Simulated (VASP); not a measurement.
Input:

```xyz
4
Lattice="3.5806 0.0000 0.0000 -1.7903 3.1009 0.0000 0.0000 0.0000 7.3038" Properties=species:S:1:pos:R:3 pbc="T T T"
Rh     0.0000     2.0673     0.1104
Rh     1.7903     1.0336     3.7623
Se     0.0000     2.0673     2.6285
Se     1.7903     1.0336     6.2804
```

All values below come from r2SCAN meta-GGA, VASP's PBE PAW potentials (set 64) (plane waves; VASP). Settings: 400 eV cut-off, 11×11×5 Γ-centred mesh, tetrahedra with Blöchl corrections, potentials Rh_pv Se.

Task: Tabulate the total density of states (states/eV per cell) against energy (eV; zero at the valence-band maximum or, without a gap, the Fermi level).

Result: 
(E (eV), DOS (states/eV)): (-9.92, 0.00); (-9.58, 0.00); (-9.24, 0.00); (-8.91, 0.00); (-8.57, 0.00); (-8.24, 0.00); (-7.90, 0.00); (-7.57, 0.00); (-7.23, 0.00); (-6.90, 0.00); (-6.45, 0.91); (-6.11, 11.0); (-5.78, 1.63); (-5.44, 1.24); (-5.11, 9.93); (-4.77, 7.41); (-4.43, 5.13); (-4.10, 0.00); (-3.76, 0.00); (-3.43, 0.00); (-3.09, 0.00); (-2.76, 5.87); (-2.42, 6.59); (-2.09, 10.3); (-1.75, 6.56); (-1.41, 3.28); (-1.08, 2.41); (-0.74, 2.49); (-0.41, 3.81); (-0.07, 2.80); (0.38, 2.62); (0.71, 2.89); (1.05, 2.94); (1.38, 2.78); (1.72, 2.31); (2.05, 1.66); (2.39, 0.78); (2.73, 0.37); (3.06, 0.02); (3.40, 0.16)
Within 2 eV below the Fermi level the largest weight inside VASP's projection spheres is Rh d.

The structure was generated: RhSe was put into the wurtzite type (P6_3mc), which need not be its known phase. It was relaxed first, which changed the volume by -27 %.
